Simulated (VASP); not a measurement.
VASP runs on K3Sb (space group Fm-3m) share one base input (PBEsol GGA, plane waves, VASP's PBE PAW potentials (set 64)) and change the settings named in each case.

### POSCAR
```
K3Sb
1
    0.0000000000     4.2275650000     4.2275650000
    4.2275650000     0.0000000000     4.2275650000
    4.2275650000     4.2275650000     0.0000000000
K Sb
3 1
Direct
  0.5000000000   0.5000000000   0.5000000000
  0.7500000000   0.7500000000   0.7500000000
  0.2500000000   0.2500000000   0.2500000000
  0.0000000000   0.0000000000   0.0000000000
```

**KPOINTS**
```
Automatic mesh
0
Gamma
7 7 7
0 0 0
```

**INCAR**
```
LCHARG = .False.
ALGO = Normal   # blocked Davidson
PREC = Accurate
LMAXMIX = 4
LREAL = .False.   # projection in real space or not
GGA = PS
EDIFF = 1E-6
LWAVE = .False.
ISIF = 2   # forces and stress, cell fixed
ENCUT = 300
NELM = 100   # most electronic steps
SIGMA = 0.01   # width (eV)
LASPH = .True.
ISMEAR = 0
SYSTEM = K3Sb
```

POTCAR, in this order: K_sv Sb (PBE.64 set). Program: vasp_std.

| change | E(σ→0) (eV/atom) | pressure (GPa) |
|---|---|---|
| base run | -2.3807 | -0.42 |
| GGA removed, POTCAR K_sv Sb (LDA.64 set) | -2.5193 | -1.47 |
| GGA_COMPAT = .FALSE., LNONCOLLINEAR = .TRUE., LSORBIT = .TRUE., MAGMOM = 0.0 0.0 0.0 0.0 0.0 0.0 0.0 0.0 0.0 0.0 0.0 0.0, program vasp_ncl | -2.3997 | -0.40 |
| KPOINTS 1×1×1 Γ-centred mesh | -1.7500 | -2.30 |
 Energies of different potentials or functionals have different zeros.  Unless said otherwise, spin-orbit coupling is left out, though it shifts the bands of the heavy elements here. At 300 eV the pressure can carry a Pulay error.

Left out are runs that ran out of time, are held back, or changed the cell or the kind of run, fixed moments of cells without a moment, rows past the twelfth, gaps on odd meshes, pressures of charged cells and columns that move by less than the noise.

The structure comes from a computed database's K3Sb entry (Fm-3m); how it stands against other phases isn't given here. The cell was not relaxed at this level.
